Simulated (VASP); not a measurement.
VASP runs on PtSe2 share one base input (PBE GGA, plane waves, VASP's PBE PAW potentials (set 64)) and change the settings named in each case.

### KPOINTS
```
Automatic
0
Gamma
  7 7 1
```

**INCAR**
```
SYSTEM = PtSe2
PREC = Accurate
ENCUT = 300
EDIFF = 1E-6
NELM = 100
ALGO = Normal
LREAL = .FALSE.
LASPH = .TRUE.
ISMEAR = 1
SIGMA = 0.05
GGA = PE
LMAXMIX = 6
LWAVE = .FALSE.
LCHARG = .FALSE.
ISIF = 2
```

POSCAR:
```
PtSe2
1
    3.6676690000     0.0000000000     0.0000000000
   -1.8338350000     3.1762950000     0.0000000000
    0.0000000000     0.0000000000    16.9820380000
Pt Se
1 2
Direct
  0.0000000000   0.0000000000   0.5000000000
  0.3333330000   0.6666670000   0.5878000000
  0.6666670000   0.3333330000   0.4122000000
```

POTCAR, in this order: Pt Se (PBE.64 set). Program: vasp_std.

```
change                                            E(σ→0) (eV/atom)  largest force (eV/Å)  −TS (eV)
------------------------------------------------  ----------------  --------------------  --------
base run                                                   -4.6898                 1.404    0.0006
DIPOL = 0.5 0.5 0.5, IDIPOL = 3, LDIPOL = .TRUE.           -4.6898                 1.404    0.0006
KPOINTS 1×1×1 Γ-centred mesh                               -2.9167                 0.029    0.0058
KPOINTS 2×2×1 Γ-centred mesh                               -4.8009                 2.412    0.0014
KPOINTS 3×3×1 Γ-centred mesh                               -4.7113                 1.456    0.0006
KPOINTS 4×4×1 Γ-centred mesh                               -4.6688                     ?    0.0004
KPOINTS 5×5×1 Γ-centred mesh                               -4.6754                 1.433    0.0002
KPOINTS 6×6×1 Γ-centred mesh                               -4.6873                 1.410    0.0004
KPOINTS 8×8×1 Γ-centred mesh                               -4.6891                 1.403    0.0004
KPOINTS 10×10×1 Γ-centred mesh                             -4.6887                 1.403    0.0002
KPOINTS 11×11×1 Γ-centred mesh                             -4.6888                 1.402    0.0002
KPOINTS 14×14×1 Γ-centred mesh                             -4.6888                 1.402    0.0003
KPOINTS 16×16×1 Γ-centred mesh                             -4.6888                 1.402    0.0002
```

Problem. Fill in the missing entries.

Solution. 
- KPOINTS 4×4×1 Γ-centred mesh, largest force (eV/Å): 1.445

Energies of different potentials or functionals have different zeros.  The cell holds a wide vacuum, so values per volume refer to the whole cell. Unless said otherwise, spin-orbit coupling is left out, though it shifts the bands of the heavy elements here.

Left out are runs that ran out of time, are held back, or changed the cell or the kind of run, fixed moments of cells without a moment, rows past the twelfth, gaps on odd meshes, pressures of charged cells and columns that move by less than the noise.

The cell is a sheet or thin cut with vacuum, built from a generated structure.
